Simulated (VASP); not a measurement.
These are LDA (Ceperley-Alder, Perdew-Zunger), VASP's LDA PAW potentials (set 64) (plane waves; VASP 6.6.1) values and carry that method's errors.

A VASP calculation is set up with these files.

### QPOINTS
The coordinates are in 2π/Å, which suits a POSCAR with a scale factor of 1. VASP reads Cartesian q-points in units of 2π over the scale factor, so with the POSCAR below they must be multiplied by 12.5664130.
```
k-points along high-symmetry lines
8
Line-mode
Cartesian
  0.000000   0.000000   0.000000 ! GAMMA
  0.159154   0.091888   0.000000 ! M

  0.159154   0.091888   0.000000 ! M
  0.106103   0.183776   0.000000 ! K

  0.106103   0.183776   0.000000 ! K
  0.000000   0.000000   0.000000 ! GAMMA

  0.000000   0.000000   0.000000 ! GAMMA
  0.000000   0.000000   0.099929 ! A

  0.000000   0.000000   0.099929 ! A
  0.159154   0.091888   0.099929 ! L

  0.159154   0.091888   0.099929 ! L
  0.106103   0.183776   0.099929 ! H

  0.106103   0.183776   0.099929 ! H
  0.000000   0.000000   0.099929 ! A

  0.159154   0.091888   0.099929 ! L
  0.159154   0.091888   0.000000 ! M

  0.106103   0.183776   0.099929 ! H
  0.106103   0.183776   0.000000 ! K
```

POSCAR:
```
Mg
12.5664130
  0.4999999465  -0.8660254462   0.0000000000
  0.4999999465   0.8660254462   0.0000000000
  0.0000000000   0.0000000000   0.7963397555
Mg
64
Cart
  0.1249999866   0.0721689315   0.0995424694
  0.1249999866   0.0721689315   0.4977123472
  0.2499999732   0.2886752931   0.0995424694
  0.2499999732   0.2886752931   0.4977123472
  0.3749999598   0.5051816546   0.0995424694
  0.3749999598   0.5051816546   0.4977123472
  0.4999999465   0.7216880162   0.0995424694
  0.4999999465   0.7216880162   0.4977123472
  0.2499999732  -0.1443374300   0.0995424694
  0.2499999732  -0.1443374300   0.4977123472
  0.3749999598   0.0721689315   0.0995424694
  0.3749999598   0.0721689315   0.4977123472
  0.4999999465   0.2886752931   0.0995424694
  0.4999999465   0.2886752931   0.4977123472
  0.6249999331   0.5051816546   0.0995424694
  0.6249999331   0.5051816546   0.4977123472
  0.3749999598  -0.3608437916   0.0995424694
  0.3749999598  -0.3608437916   0.4977123472
  0.4999999465  -0.1443374300   0.0995424694
  0.4999999465  -0.1443374300   0.4977123472
  0.6249999331   0.0721689315   0.0995424694
  0.6249999331   0.0721689315   0.4977123472
  0.7499999197   0.2886752931   0.0995424694
  0.7499999197   0.2886752931   0.4977123472
  0.4999999465  -0.5773501531   0.0995424694
  0.4999999465  -0.5773501531   0.4977123472
  0.6249999331  -0.3608437916   0.0995424694
  0.6249999331  -0.3608437916   0.4977123472
  0.7499999197  -0.1443374300   0.0995424694
  0.7499999197  -0.1443374300   0.4977123472
  0.8749999063   0.0721689315   0.0995424694
  0.8749999063   0.0721689315   0.4977123472
  0.1249999866  -0.0721689315   0.2986274083
  0.1249999866  -0.0721689315   0.6967972860
  0.2499999732   0.1443374300   0.2986274083
  0.2499999732   0.1443374300   0.6967972860
  0.3749999598   0.3608437916   0.2986274083
  0.3749999598   0.3608437916   0.6967972860
  0.4999999465   0.5773501531   0.2986274083
  0.4999999465   0.5773501531   0.6967972860
  0.2499999732  -0.2886752931   0.2986274083
  0.2499999732  -0.2886752931   0.6967972860
  0.3749999598  -0.0721689315   0.2986274083
  0.3749999598  -0.0721689315   0.6967972860
  0.4999999465   0.1443374300   0.2986274083
  0.4999999465   0.1443374300   0.6967972860
  0.6249999331   0.3608437916   0.2986274083
  0.6249999331   0.3608437916   0.6967972860
  0.3749999598  -0.5051816546   0.2986274083
  0.3749999598  -0.5051816546   0.6967972860
  0.4999999465  -0.2886752931   0.2986274083
  0.4999999465  -0.2886752931   0.6967972860
  0.6249999331  -0.0721689315   0.2986274083
  0.6249999331  -0.0721689315   0.6967972860
  0.7499999197   0.1443374300   0.2986274083
  0.7499999197   0.1443374300   0.6967972860
  0.4999999465  -0.7216880162   0.2986274083
  0.4999999465  -0.7216880162   0.6967972860
  0.6249999331  -0.5051816546   0.2986274083
  0.6249999331  -0.5051816546   0.6967972860
  0.7499999197  -0.2886752931   0.2986274083
  0.7499999197  -0.2886752931   0.6967972860
  0.8749999063  -0.0721689315   0.2986274083
  0.8749999063  -0.0721689315   0.6967972860
```

### KPOINTS
```
Automatic mesh
0
Gamma
3 3 3
0 0 0
```

INCAR:
```
# general
SYSTEM           = Mg
PREC             = Accurate
ENCUT            = 400   # plane-wave cut-off (eV)
LREAL            = .FALSE.   # projection in real space or not
LASPH            = .TRUE.   # aspherical one-centre terms

# electronic loop
EDIFF            = 1E-7
NELM             = 100
ALGO             = Normal

# smearing
ISMEAR           = 1   # Methfessel-Paxton
SIGMA            = 0.1   # width (eV)

# ions
IBRION           = 6
NSW              = 1   # most ionic steps
ISIF             = 2   # forces and stress, cell fixed
POTIM            = 0.015   # step
NFREE            = 2

# output
LWAVE            = .FALSE.
LCHARG           = .FALSE.

# other
LPHON_DISPERSION = .TRUE.
```

POTCAR, in this order: Mg (LDA.64 set). Program: vasp_std.

Output of the run:

**OSZICAR**
```
       N       E                     dE             d eps       ncg     rms          rms(c)
DAV:   1     0.102939256376E+03    0.10294E+03   -0.32517E+04  1164   0.794E+02
DAV:   2    -0.102570304065E+03   -0.20551E+03   -0.18948E+03  1322   0.978E+01
DAV:   3    -0.116262318071E+03   -0.13692E+02   -0.12816E+02  1456   0.190E+01
DAV:   4    -0.116620879451E+03   -0.35856E+00   -0.35409E+00  1384   0.311E+00
DAV:   5    -0.116626360613E+03   -0.54812E-02   -0.54679E-02  1456   0.410E-01    0.531E+00
DAV:   6    -0.116251010063E+03    0.37535E+00   -0.17159E-02  1376   0.383E-01    0.337E+00
DAV:   7    -0.115955677192E+03    0.29533E+00   -0.54364E-02  1309   0.679E-01    0.158E-01
DAV:   8    -0.115955171110E+03    0.50608E-03   -0.51753E-04  1472   0.554E-02    0.310E-02
DAV:   9    -0.115955130918E+03    0.40192E-04   -0.20185E-05  1370   0.107E-02    0.275E-03
DAV:  10    -0.115955130539E+03    0.37900E-06   -0.24733E-07  1168   0.157E-03    0.695E-04
DAV:  11    -0.115955130541E+03   -0.17999E-08   -0.16121E-08   879   0.360E-04
   1 F= -.11595513E+03 E0= -.11594686E+03  d E =-.248261E-01
 Found     2 degrees of freedom:
       N       E                     dE             d eps       ncg     rms          rms(c)
DAV:   1    -0.115954796443E+03    0.33410E-03   -0.10306E-02  2100   0.256E-01    0.177E-02
DAV:   2    -0.115954798327E+03   -0.18841E-05   -0.28130E-04  2264   0.392E-02    0.943E-03
DAV:   3    -0.115954796158E+03    0.21693E-05   -0.13191E-05  2368   0.763E-03    0.424E-03
DAV:   4    -0.115954796294E+03   -0.13601E-06   -0.16909E-06  2312   0.291E-03    0.162E-03
DAV:   5    -0.115954796337E+03   -0.43017E-07   -0.91861E-08  1328   0.738E-04
   2 F= -.11595480E+03 E0= -.11594652E+03  d E =-.248244E-01
       N       E                     dE             d eps       ncg     rms          rms(c)
DAV:   1    -0.115954814216E+03   -0.17922E-04   -0.32514E-02  2002   0.430E-01    0.354E-02
DAV:   2    -0.115954803899E+03    0.10317E-04   -0.96275E-04  2247   0.719E-02    0.188E-02
DAV:   3    -0.115954795574E+03    0.83256E-05   -0.53599E-05  2326   0.151E-02    0.845E-03
DAV:   4    -0.115954796172E+03   -0.59892E-06   -0.66158E-06  2311   0.577E-03    0.324E-03
DAV:   5    -0.115954796349E+03   -0.17668E-06   -0.38046E-07  1975   0.146E-03    0.670E-04
DAV:   6    -0.115954796335E+03    0.14016E-07   -0.73129E-08  1319   0.567E-04
   3 F= -.11595480E+03 E0= -.11594652E+03  d E =-.248244E-01
       N       E                     dE             d eps       ncg     rms          rms(c)
DAV:   1    -0.115954773388E+03    0.22961E-04   -0.20716E-02  1376   0.353E-01    0.234E-02
DAV:   2    -0.115954784845E+03   -0.11457E-04   -0.54162E-04  1660   0.557E-02    0.133E-02
DAV:   3    -0.115954774369E+03    0.10476E-04   -0.22704E-05  1588   0.104E-02    0.622E-03
DAV:   4    -0.115954769462E+03    0.49070E-05   -0.68415E-06  1644   0.529E-03    0.209E-03
DAV:   5    -0.115954767299E+03    0.21633E-05   -0.25094E-06  1612   0.330E-03    0.659E-04
DAV:   6    -0.115954766448E+03    0.85073E-06   -0.88411E-07  1676   0.207E-03    0.385E-04
DAV:   7    -0.115954765866E+03    0.58219E-06   -0.53703E-07  1436   0.165E-03    0.139E-04
DAV:   8    -0.115954765697E+03    0.16839E-06   -0.21770E-07  1252   0.114E-03    0.963E-05
DAV:   9    -0.115954765596E+03    0.10166E-06   -0.10044E-07  1027   0.848E-04    0.546E-05
DAV:  10    -0.115954765576E+03    0.20181E-07   -0.60068E-08   900   0.605E-04
   4 F= -.11595477E+03 E0= -.11594649E+03  d E =-.248214E-01
       N       E                     dE             d eps       ncg     rms          rms(c)
DAV:   1    -0.115954803354E+03   -0.37758E-04   -0.36533E-02  1360   0.449E-01    0.378E-02
DAV:   2    -0.115954775783E+03    0.27570E-04   -0.10511E-03  1604   0.727E-02    0.197E-02
DAV:   3    -0.115954764976E+03    0.10807E-04   -0.60827E-05  1604   0.155E-02    0.887E-03
DAV:   4    -0.115954765397E+03   -0.42109E-06   -0.75472E-06  1660   0.587E-03    0.353E-03
DAV:   5    -0.115954765595E+03   -0.19783E-06   -0.46497E-07  1516   0.159E-03    0.934E-04
DAV:   6    -0.115954765583E+03    0.11808E-07   -0.71495E-08   948   0.523E-04
   5 F= -.11595477E+03 E0= -.11594649E+03  d E =-.248214E-01
```

OUTCAR:
```
------------------------ aborting loop because EDIFF is reached ----------------------------------------
  FORCE on cell =-STRESS in cart. coord.  units (eV):
  Direction    XX          YY          ZZ          XY          YZ          ZX
  --------------------------------------------------------------------------------------
  Total        0.7332923      0.7332925      1.6083485      0.0000000     -0.0000000     -0.0000000
  in kB        0.8584692      0.8584695      1.8829022      0.0000000     -0.0000000     -0.0000000
  external PRESSURE =       1.1999469 kB  Pullay stress =       0.0000000 kB
  volume of cell :     1368.56
      direct lattice vectors                 reciprocal lattice vectors
     6.283205827-10.882833426  0.000000000     0.079577212 -0.045943917  0.000000000
     6.283205827 10.882833426  0.000000000     0.079577212  0.045943917  0.000000000
     0.000000000  0.000000000 10.007134256     0.000000000  0.000000000  0.099928708
 POSITION                                       TOTAL-FORCE (eV/Angst)
 -----------------------------------------------------------------------------------
      1.57080      0.90690      1.23589         0.000000     -0.000000      0.048705
      1.57080      0.90690      6.25446         0.000000     -0.000000     -0.002288
      3.14160      3.62761      1.25089        -0.000015     -0.000026     -0.000144
      3.14160      3.62761      6.25446         0.000002      0.000001      0.000468
      4.71240      6.34832      1.25089         0.000001     -0.000001      0.000151
      4.71240      6.34832      6.25446         0.000001     -0.000000      0.000170
      6.28321      9.06903      1.25089         0.000015      0.000026     -0.000144
      6.28321      9.06903      6.25446         0.000000     -0.000002      0.000468
      3.14160     -1.81380      1.25089        -0.000015      0.000026     -0.000144
      3.14160     -1.81380      6.25446        -0.000000     -0.000002      0.000468
      4.71240      0.90690      1.25089        -0.000031      0.000000     -0.000144
      4.71240      0.90690      6.25446         0.000002      0.000001      0.000468
      6.28321      3.62761      1.25089        -0.000002     -0.000001      0.000083
      6.28321      3.62761      6.25446         0.000000      0.000000     -0.000022
      7.85401      6.34832      1.25089         0.000000      0.000003      0.000083
      7.85401      6.34832      6.25446         0.000000     -0.000000     -0.000022
      4.71240     -4.53451      1.25089        -0.000001     -0.000001      0.000151
      4.71240     -4.53451      6.25446        -0.000001     -0.000000      0.000170
      6.28321     -1.81380      1.25089        -0.000003      0.000002      0.000083
      6.28321     -1.81380      6.25446         0.000001     -0.000000     -0.000022
      7.85401      0.90690      1.25089         0.000000      0.000001      0.000151
      7.85401      0.90690      6.25446         0.000000      0.000001      0.000170
      9.42481      3.62761      1.25089         0.000002     -0.000001      0.000083
      9.42481      3.62761      6.25446        -0.000000      0.000000     -0.000022
      6.28321     -7.25522      1.25089         0.000015     -0.000026     -0.000144
      6.28321     -7.25522      6.25446        -0.000002      0.000001      0.000468
      7.85401     -4.53451      1.25089         0.000000     -0.000003      0.000083
      7.85401     -4.53451      6.25446         0.000000      0.000001     -0.000022
      9.42481     -1.81380      1.25089         0.000003      0.000002      0.000083
      9.42481     -1.81380      6.25446        -0.000001     -0.000000     -0.000022
     10.99561      0.90690      1.25089         0.000031      0.000000     -0.000144
     10.99561      0.90690      6.25446        -0.000002      0.000001      0.000468
      1.57080     -0.90690      3.75268         0.000000      0.006153     -0.007772
      1.57080     -0.90690      8.75624         0.000000     -0.006443     -0.008099
      3.14160      1.81380      3.75268        -0.005329     -0.003077     -0.007772
      3.14160      1.81380      8.75624         0.005580      0.003222     -0.008099
      4.71240      4.53451      3.75268         0.000088     -0.000034     -0.000206
      4.71240      4.53451      8.75624        -0.000086      0.000035     -0.000208
      6.28321      7.25522      3.75268         0.000074     -0.000059     -0.000206
      6.28321      7.25522      8.75624        -0.000073      0.000057     -0.000208
      3.14160     -3.62761      3.75268        -0.000074     -0.000059     -0.000206
      3.14160     -3.62761      8.75624         0.000073      0.000057     -0.000208
      4.71240     -0.90690      3.75268         0.000161     -0.000093      0.000234
      4.71240     -0.90690      8.75624        -0.000169      0.000098      0.000238
      6.28321      1.81380      3.75268         0.000014      0.000094     -0.000206
      6.28321      1.81380      8.75624        -0.000013     -0.000092     -0.000208
      7.85401      4.53451      3.75268         0.000000     -0.000000      0.000034
      7.85401      4.53451      8.75624         0.000000     -0.000000      0.000031
      4.71240     -6.34832      3.75268        -0.000088     -0.000034     -0.000206
      4.71240     -6.34832      8.75624         0.000086      0.000035     -0.000208
      6.28321     -3.62761      3.75268         0.000021      0.000012     -0.000181
      6.28321     -3.62761      8.75624        -0.000019     -0.000011     -0.000179
      7.85401     -0.90690      3.75268         0.000000     -0.000024     -0.000181
      7.85401     -0.90690      8.75624         0.000000      0.000022     -0.000179
      9.42481      1.81380      3.75268        -0.000014      0.000094     -0.000206
      9.42481      1.81380      8.75624         0.000013     -0.000092     -0.000208
      6.28321     -9.06903      3.75268         0.005329     -0.003077     -0.007772
      6.28321     -9.06903      8.75624        -0.005580      0.003222     -0.008099
      7.85401     -6.34832      3.75268         0.000000      0.000186      0.000234
      7.85401     -6.34832      8.75624         0.000000     -0.000196      0.000238
      9.42481     -3.62761      3.75268        -0.000021      0.000012     -0.000181
      9.42481     -3.62761      8.75624         0.000019     -0.000011     -0.000179
     10.99561     -0.90690      3.75268        -0.000161     -0.000093      0.000234
     10.99561     -0.90690      8.75624         0.000169      0.000098      0.000238
 -----------------------------------------------------------------------------------
    total drift:                                0.000000     -0.000102      0.000031
  FREE ENERGIE OF THE ION-ELECTRON SYSTEM (eV)
  ---------------------------------------------------
  free  energy   TOTEN  =      -115.9547655832 eV

  energy  without entropy=     -115.9299441623  energy(sigma->0) =     -115.94649178
```
(Selected blocks of OUTCAR.)

The cell is a supercell, built from Mg (hcp).
